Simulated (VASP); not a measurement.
OSZICAR of a VASP run on AgF (relaxed from the rock salt structure, space group Fm-3m):

OSZICAR:
```
       N       E                     dE             d eps       ncg     rms          rms(c)
DAV:   1     0.119224295371E+03    0.11922E+03   -0.11125E+04  2192   0.155E+03
DAV:   2    -0.366558086702E+01   -0.12289E+03   -0.11411E+03  2419   0.320E+02
DAV:   3    -0.755638471059E+01   -0.38908E+01   -0.38761E+01  2424   0.620E+01
DAV:   4    -0.757215311501E+01   -0.15768E-01   -0.15768E-01  2339   0.426E+00
DAV:   5    -0.757225336022E+01   -0.10025E-03   -0.10024E-03  2419   0.344E-01    0.640E+00
DAV:   6    -0.697896520049E+01    0.59329E+00   -0.20487E+00  2314   0.210E+01    0.517E+00
DAV:   7    -0.694158333679E+01    0.37382E-01   -0.17828E-01  2194   0.688E+00    0.316E+00
DAV:   8    -0.693244703412E+01    0.91363E-02   -0.63755E-02  2244   0.304E+00    0.728E-01
DAV:   9    -0.693007847490E+01    0.23686E-02   -0.63242E-03  2349   0.119E+00    0.710E-02
DAV:  10    -0.693014008569E+01   -0.61611E-04   -0.38261E-04  2209   0.209E-01    0.764E-02
DAV:  11    -0.693014297884E+01   -0.28931E-05   -0.20978E-05  2299   0.794E-02    0.170E-02
DAV:  12    -0.693014235506E+01    0.62377E-06   -0.39936E-06  2271   0.236E-02
   1 F= -.60728083E+01 E0= -.60730343E+01  d E =-.607281E+01
```

### Question
Which electronic solver shows in the log?

### Answer
It is blocked Davidson (ALGO = Normal, or the opening steps of other solvers). The INCAR had ALGO = Normal.

### Question
Can the final energy be trusted as converged?

### Answer
The calculation finished and met its thresholds. It stopped with EDIFF = 1E-6, NELM = 100, NSW = 40 and EDIFFG = -0.02 after 1 ionic step (PBEsol GGA, plane waves, VASP's PBE PAW potentials (set 64)).

The structure was generated: AgF was put into the rock salt type (Fm-3m), which need not be its known phase. It was relaxed under an external pressure of 5 GPa, which this run applies too (PSTRESS = 50). F and E0 on the last line therefore include the pV term and are enthalpies, which is why F lies above the energy of the last DAV line.
